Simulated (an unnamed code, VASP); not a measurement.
# Hf2CS2 (Hf2CS2 MXene, 3 layers, AB) in two plane-wave programs, part 2 of 2

Aim: how closely do two programs agree when they are given the same cell, functional and k mesh? The structure shown is the start of the unnamed-code relaxation below; VASP solves that cell, so the two are compared at the walk's first step.

VASP 6.6.1 and the unnamed code.

So far: The structure; the unnamed code: relaxation, PBE with D4.

### Step 3. VASP: single point, PBE with D4, start cell

Level of this step: PBE with D4; plane waves and PAW (S, Hf_pv, C) (VASP).

The same cell, functional, mesh and smearing now go to VASP, with its own data sets.

Lines of VASP's logs that name or quote its potential files are left out.

INCAR reads:

```
SYSTEM = Hf2CS2
PREC = Accurate
ENCUT = 520
EDIFF = 1E-06
NELM = 120
ISMEAR = -1
SIGMA = 0.05
LREAL = .FALSE.
ALGO = Normal
GGA = PE
IVDW = 13
NBANDS = 69
LASPH = .TRUE.
LORBIT = 11
LWAVE = .FALSE.
LCHARG = .FALSE.
ISIF = 2
LDIPOL = .TRUE.
IDIPOL = 3
DIPOL = 0.5 0.5 0.5
LVHAR = .TRUE.
GGA_COMPAT = .FALSE.
NELMDL = -8
KPAR = 4
```

POSCAR reads:

```
Hf2CS2
1.0
    3.2890000000      0.0000000000      0.0000000000
   -1.6445000000      2.8483580000      0.0000000000
    0.0000000000      0.0000000000     80.3608960000
S Hf C
6 6 3
Direct
    0.3333333333      0.6666666667      0.3465615913
    0.6666666667      0.3333333333      0.4239661414
    0.6666666667      0.3333333333      0.4612977312
    0.0000000000      0.0000000000      0.5387022688
    0.3333333333      0.6666666667      0.5760338586
    0.6666666667      0.3333333333      0.6534384087
    0.6666666667      0.3333333333      0.3691148118
    0.3333333333      0.6666666667      0.4014129086
    0.0000000000      0.0000000000      0.4838509516
    0.6666666667      0.3333333333      0.5161490484
    0.6666666667      0.3333333333      0.5985870914
    0.3333333333      0.6666666667      0.6308851758
    0.0000000000      0.0000000000      0.3852638602
    0.3333333333      0.6666666667      0.5000000000
    0.0000000000      0.0000000000      0.6147361274
```

KPOINTS reads:

```
Automatic mesh
0
Gamma
10 10 1
0 0 0
```

PAW data sets: S, Hf_pv and C (PBE family, release 64).

The run is started by

```bash
$ mpirun -np 4 vasp_std
```

Numbers of over 12 decimals in the logs are rounded to 6 here.

Log:

```text
[banner, memory and clock lines left out]
running    4 mpi-ranks, on    1 nodes
 distrk:  each k-point on    1 cores,    4 groups
 distr:  one band on    1 cores,    1 groups

 POSCAR found type information on POSCAR S HfC
 POSCAR found :  3 types and      15 ions
 LDA part: xc-table for (Slater+PW92), standard interpolation
|                                                                             |
|           W    W    AA    RRRRR   N    N  II  N    N   GGGG   !!!           |
|           W    W   A  A   R    R  NN   N  II  NN   N  G    G  !!!           |
|           W    W  A    A  R    R  N N  N  II  N N  N  G       !!!           |
|           W WW W  AAAAAA  RRRRR   N  N N  II  N  N N  G  GGG   !            |
|           WW  WW  A    A  R   R   N   NN  II  N   NN  G    G                |
|           W    W  A    A  R    R  N    N  II  N    N   GGGG   !!!           |
|                                                                             |
|     One of the lattice vectors is very long (>50 A), but AMIN is rather     |
|     large. This can spoil convergence since charge sloshing might occur     |
|     along the long lattice vector. If problems with convergence are         |
|     observed, try to decrease AMIN to a smaller value (e.g. 0.01).          |
|     Note: This warning only applies if the self-consistency cycle is        |
|     used.                                                                   |
|                                                                             |

 POSCAR, INCAR and KPOINTS ok, starting setup
 FFT: planning ... GRIDC
 FFT: planning ... GRID_SOFT
 FFT: planning ... GRID
 WAVECAR not read
 entering main loop
       N       E                     dE             d eps       ncg     rms          rms(c)
DAV:   1     0.706126522295E+03    0.70613E+03   -0.51209E+04  2460   0.126E+03
DAV:   2    -0.614224831582E+02   -0.76755E+03   -0.75010E+03  2546   0.295E+02
DAV:   3    -0.138984285724E+03   -0.77562E+02   -0.75888E+02  2219   0.807E+01
DAV:   4    -0.142574239780E+03   -0.35900E+01   -0.35564E+01  2544   0.184E+01
DAV:   5    -0.142696350654E+03   -0.12211E+00   -0.12191E+00  2456   0.324E+00
DAV:   6    -0.142702561773E+03   -0.62111E-02   -0.62072E-02  2560   0.725E-01
DAV:   7    -0.142702841133E+03   -0.27936E-03   -0.27919E-03  2488   0.143E-01
DAV:   8    -0.142702855540E+03   -0.14406E-04   -0.14400E-04  2504   0.318E-02    0.134E+02
DAV:   9    -0.128615521586E+03    0.14087E+02   -0.64049E+01  2201   0.208E+01    0.938E+01
DAV:  10    -0.128905298240E+03   -0.28978E+00   -0.10259E+01  2320   0.109E+01    0.105E+01
DAV:  11    -0.136135624902E+03   -0.72303E+01   -0.22834E+01  2896   0.157E+01    0.146E+01
DAV:  12    -0.165488100929E+03   -0.29352E+02   -0.17703E+02  3128   0.183E+01    0.551E+01
DAV:  13    -0.131235858199E+03    0.34252E+02   -0.28838E+02  3049   0.170E+01    0.117E+01
DAV:  14    -0.148669231037E+03   -0.17433E+02   -0.10285E+02  2912   0.190E+01    0.287E+01
[...]
DAV:  60    -0.128434229774E+03   -0.12280E-04   -0.73427E-05  2195   0.270E-02    0.160E-01
DAV:  61    -0.128434224838E+03    0.49360E-05   -0.11846E-04  2475   0.363E-02    0.124E-01
DAV:  62    -0.128434201868E+03    0.22970E-04   -0.65813E-05  2512   0.238E-02    0.990E-02
DAV:  63    -0.128434178006E+03    0.23862E-04   -0.44341E-05  2648   0.196E-02    0.929E-02
DAV:  64    -0.128434155794E+03    0.22212E-04   -0.16998E-04  2616   0.380E-02    0.877E-02
DAV:  65    -0.128434159786E+03   -0.39919E-05   -0.36011E-05  2376   0.153E-02    0.888E-02
DAV:  66    -0.128434151726E+03    0.80600E-05   -0.42380E-05  2208   0.157E-02    0.862E-02
DAV:  67    -0.128434151034E+03    0.69152E-06   -0.31838E-06  1640   0.530E-03
   1 F= -.13243254E+03 E0= -.13241140E+03  d E =-.422743E-01
```

OUTCAR, selected parts (step 3):

```text
ion  position               nearest neighbor table
   1  0.333  0.667  0.347-   7 2.62   7 2.62   7 2.62
   2  0.667  0.333  0.424-   8 2.63   8 2.63   8 2.63
   3  0.667  0.333  0.461-   9 2.62   9 2.62   9 2.62
   4  0.000  0.000  0.539-  10 2.62  10 2.62  10 2.62
   5  0.333  0.667  0.576-  11 2.63  11 2.63  11 2.63
   6  0.667  0.333  0.653-  12 2.63  12 2.63  12 2.63
   7  0.667  0.333  0.369-  13 2.30  13 2.30  13 2.30   1 2.62   1 2.62   1 2.62   8 3.22   8 3.22
                             8 3.22
   8  0.333  0.667  0.401-  13 2.30  13 2.30  13 2.30   2 2.63   2 2.63   2 2.63   7 3.22   7 3.22
                             7 3.22
   9  0.000  0.000  0.484-  14 2.30  14 2.30  14 2.30   3 2.62   3 2.62   3 2.62  10 3.22  10 3.22
                            10 3.22
  10  0.667  0.333  0.516-  14 2.30  14 2.30  14 2.30   4 2.62   4 2.62   4 2.62   9 3.22   9 3.22
                             9 3.22
  11  0.667  0.333  0.599-  15 2.30  15 2.30  15 2.30   5 2.63   5 2.63   5 2.63  12 3.22  12 3.22
                            12 3.22
  12  0.333  0.667  0.631-  15 2.30  15 2.30  15 2.30   6 2.63   6 2.63   6 2.63  11 3.22  11 3.22
                            11 3.22
  13  0.000  0.000  0.385-   7 2.30   8 2.30   7 2.30   8 2.30   7 2.30   8 2.30
  14  0.333  0.667  0.500-   9 2.30  10 2.30   9 2.30  10 2.30  10 2.30   9 2.30
  15  0.000  0.000  0.615-  11 2.30  11 2.30  11 2.30  12 2.30  12 2.30  12 2.30

  LATTYP: Found a hexagonal cell.
 ALAT       =     3.2890000000
 C/A-ratio  =    24.4332307692

 Subroutine GETGRP returns: Found  6 space group operations
 (whereof  6 operations were pure point group operations)

The static configuration has the point symmetry C_3v.

 Found     14 irreducible k-points:

   k-points           NKPTS =     14   k-points in BZ     NKDIM =     14   number of bands    NBANDS=     69

   dimension x,y,z NGX =    24 NGY =   24 NGZ =  600
   dimension x,y,z NGXF=    48 NGYF=   48 NGZF= 1200

   ENCUT  =  520.0 eV  38.22 Ry    6.18 a.u.   6.12  6.12149.42*2*pi/ulx,y,z

   NELECT =     108.0000    total number of electrons

 k-points in reciprocal lattice and weights: Automatic mesh
   0.00000000  0.00000000  0.00000000       0.010
   0.10000000 -0.00000000  0.00000000       0.060
   0.20000000 -0.00000000  0.00000000       0.060
   0.30000000 -0.00000000  0.00000000       0.060
   0.40000000 -0.00000000  0.00000000       0.060
   0.50000000  0.00000000  0.00000000       0.030
   0.10000000  0.10000000  0.00000000       0.060
   0.20000000  0.10000000  0.00000000       0.120
   0.30000000  0.10000000  0.00000000       0.120
[...]
0.40000000  0.20000000  0.00000000       0.060
   0.30000000  0.30000000  0.00000000       0.060

 dipolmoment           0.000000      0.000000     -0.000474 electrons x Angstroem

 average (electrostatic) potential at core
       1 -93.1109       2 -93.1743       3 -93.1649       4 -93.1486       5 -93.1614
       6 -93.1206       7 -44.2702       8 -44.2885       9 -44.2777      10 -44.2716
      11 -44.2912      12 -44.2865      13 -56.3361      14 -56.3274      15 -56.3496

 E-fermi :  -2.4803

 k-point     1 :       0.0000    0.0000    0.0000
  band No.  band energies     occupation
    ...
     44      -2.6789      1.96305
     45      -2.6355      1.91411
     46      -2.6355      1.91411
     47      -2.6051      1.84785
     48      -2.6051      1.84785
     49      -1.6287      0.00000
     50      -1.6287      0.00000
     51      -1.5565      0.00000
     52      -1.5565      0.00000
     53      -1.5062      0.00000
    ...

 k-point     2 :       0.1000   -0.0000    0.0000
  band No.  band energies     occupation
    ...
     47      -2.6688      1.95500
     48      -2.6311      1.90668
     49      -2.5888      1.79506
     50      -2.5216      1.39148
     51      -2.4758      0.95490
     52      -2.0442      0.00033
     53      -1.9865      0.00010
     54      -1.9440      0.00004
     55      -1.3591      0.00000
     56      -1.2321      0.00000
    ...

 k-point     3 :       0.2000   -0.0000    0.0000
  band No.  band energies     occupation
    ...
     49      -2.9351      1.99978
     50      -2.8736      1.99923
     51      -2.8207      1.99779
     52      -2.4924      1.12090
     53      -2.4286      0.52473
     54      -2.3829      0.24977
     55      -2.0315      0.00025
     56      -1.9755      0.00008
     57      -1.9093      0.00002
     58      -0.3528      0.00000
    ...

  DFT-D4 for vdW energy calculation

  Edisp (eV):   -3.99839

  Total       6.55547     6.55547   -19.95335    -0.00000     0.00000     0.00000
  in kB      13.95118    13.95119   -42.46422    -0.00000     0.00000     0.00000
  external pressure =       -4.85 kB  Pullay stress =        0.00 kB

  energy-cutoff  :      520.00
  volume of cell :      752.84
      direct lattice vectors                 reciprocal lattice vectors
     3.289000000  0.000000000  0.000000000     0.304043782  0.175539732  0.000000000
    -1.644500000  2.848358000  0.000000000     0.000000000  0.351079464  0.000000000
     0.000000000  0.000000000 80.360896000     0.000000000  0.000000000  0.012443863

 POSITION                                       TOTAL-FORCE (eV/Angst)
 -----------------------------------------------------------------------------------
     -0.00000      1.89891     27.85000        -0.000000      0.000000      1.886352
      1.64450      0.94945     34.07030         0.000000     -0.000000     -2.216640
      1.64450      0.94945     37.07030        -0.000000      0.000000      2.204246
      0.00000      0.00000     43.29060        -0.000000     -0.000000     -1.867650
     -0.00000      1.89891     46.29060         0.000000      0.000000      1.896611
      1.64450      0.94945     52.51090         0.000000     -0.000000     -1.907503
      1.64450      0.94945     29.66240        -0.000000      0.000000     -1.931917
     -0.00000      1.89891     32.25790        -0.000000      0.000000      2.047182
      0.00000      0.00000     38.88270        -0.000000     -0.000000     -2.024736
      1.64450      0.94945     41.47820         0.000000     -0.000000      2.001064
      1.64450      0.94945     48.10299         0.000000     -0.000000     -2.046600
     -0.00000      1.89891     50.69850        -0.000000      0.000000      1.958064
      0.00000      0.00000     30.96015        -0.000000      0.000000     -0.049649
     -0.00000      1.89891     40.18045        -0.000000      0.000000      0.020023
      0.00000      0.00000     49.40075        -0.000000      0.000000      0.031154
 -----------------------------------------------------------------------------------
    total drift:                               -0.000000      0.000000     -0.000252

  FREE ENERGIE OF THE ION-ELECTRON SYSTEM (eV)
  ---------------------------------------------------
  free  energy   TOTEN  =      -132.4325360876 eV

  energy  without entropy=     -132.3902618044  energy(sigma->0) =     -132.41139895

 vacuum level on the upper side and lower side of the slab         3.720         3.728

 total charge
# of ion       s       p       d       tot
------------------------------------------
    1        1.366   2.313   0.000   3.678
    2        1.370   2.314   0.000   3.684
    3        1.369   2.314   0.000   3.684
    4        1.367   2.312   0.000   3.679
    5        1.367   2.312   0.000   3.678
    6        1.366   2.313   0.000   3.679
    7        0.312   6.578   1.620   8.509
    8        0.312   6.577   1.621   8.509
    9        0.312   6.576   1.621   8.509
   10        0.312   6.576   1.621   8.510
   11        0.312   6.577   1.621   8.509
   12        0.312   6.578   1.619   8.509
   13        0.874   1.533   0.000   2.408
   14        0.874   1.533   0.000   2.408
   15        0.874   1.533   0.000   2.408
--------------------------------------------------
tot         12.698  57.939   9.722  80.360

[... 3 further parts left out ...]
```

Harder data sets than Hf_pv exist (the GW ones), and pressures, volumes and forces can shift noticeably with them.

### Step 4. Differences

Known differences besides the potentials themselves: the unnamed code cuts the interaction across the vacuum, VASP repeats the sheet with a dipole correction (LDIPOL); the data sets hold 204 valence electrons in the unnamed code (on its default PAW (the set named soft_2) files) and 108 in VASP; the cutoff is 420 eV in the unnamed code and 520 eV in VASP. Total energies have different zeros and are not compared.

Forces on 8 of the 15 atoms, those with the largest forces and the largest differences (eV/Å; atoms numbered as in POSCAR):

| atom | unnamed code x, y, z | VASP x, y, z |
| --- | --- | --- |
| S2 | 0.000, 0.000, -2.145 | 0.000, 0.000, -2.217 |
| S3 | 0.000, 0.000, 2.133 | 0.000, 0.000, 2.204 |
| S4 | 0.000, 0.000, -1.803 | 0.000, 0.000, -1.868 |
| Hf8 | 0.000, 0.000, 2.064 | 0.000, 0.000, 2.047 |
| Hf9 | 0.000, 0.000, -2.041 | 0.000, 0.000, -2.025 |
| Hf10 | 0.000, 0.000, 2.021 | 0.000, 0.000, 2.001 |
| Hf11 | 0.000, 0.000, -2.065 | 0.000, 0.000, -2.047 |
| Hf12 | 0.000, 0.000, 1.974 | 0.000, 0.000, 1.958 |

The forces differ by 25 meV/Å r.m.s., which is 2.4 % of the r.m.s. force of 1.034 eV/Å (both taken over all components). VASP's last cycles still show a density residual of 9e-03, so its state may not be settled. Where the cell holds vacuum, a pressure given here is an average over it and none of the material.

### Step 5. Results

| Item | Value |
| --- | --- |
| r.m.s. force difference (single point, PBE with D4, start cell) | 2.4 % of the r.m.s. force |

The r.m.s. force difference is 2.4 % of the r.m.s. force (single point, PBE with D4, start cell), within the 3 % picked in this series as the mark of a large difference. The data sets hold unlike numbers of valence electrons (204 in the unnamed code and 108 in VASP), so part of the differences may come from the potentials. How closely two codes agree says nothing of how well the functional describes the real material.

[Lines on the potential files, build, host, timing and source positions are cut from VASP's logs without a mark.]

[Logs are printed without paths, hosts, clocks, repeated set-up lines and the standing remarks that a program may print on its own settings, such as how far it seeks lower states.]

[Hosts, paths, dates, database ids (printed as entryN), source tags and the programs' standing remarks are cut or masked in the printed files.]

[VASP runs that did not converge can be left out without a line of their own.]
